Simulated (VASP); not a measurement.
Given:

```xyz
3
Lattice="0.0000 3.1779 3.1779 3.1779 0.0000 3.1779 3.1779 3.1779 0.0000" Properties=species:S:1:pos:R:3 pbc="T T T"
Mg     1.5389     1.5889     1.5889
Mg     4.7668     4.7668     4.7668
Ge     0.0000     0.0000     0.0000
```

Method: PBEsol GGA, VASP's PBE PAW potentials (set 64) (plane waves; VASP). Run with 480 eV cut-off, 6×6×6 Γ-centred mesh, Gaussian smearing of 0.050 eV, potentials Mg Ge_d.

**Question.** Which forces act on the atoms, in eV/Å?

**Answer.** 
```tsv
atom	Fx	Fy	Fz
Mg1	0.206	0.000	0.000
Mg2	-0.080	0.000	0.000
Ge3	-0.126	0.000	0.000
```

**Question.** Give the stress tensor in GPa (positive for a compressed cell).

**Answer.** 
```
0.06  0.00  0.00
0.00  0.01  0.23
0.00  0.23  0.01
```
The pressure is its mean diagonal, 0.02 GPa.

The compound is Mg2Ge in the antifluorite structure. This cell was strained or had an atom moved on purpose.
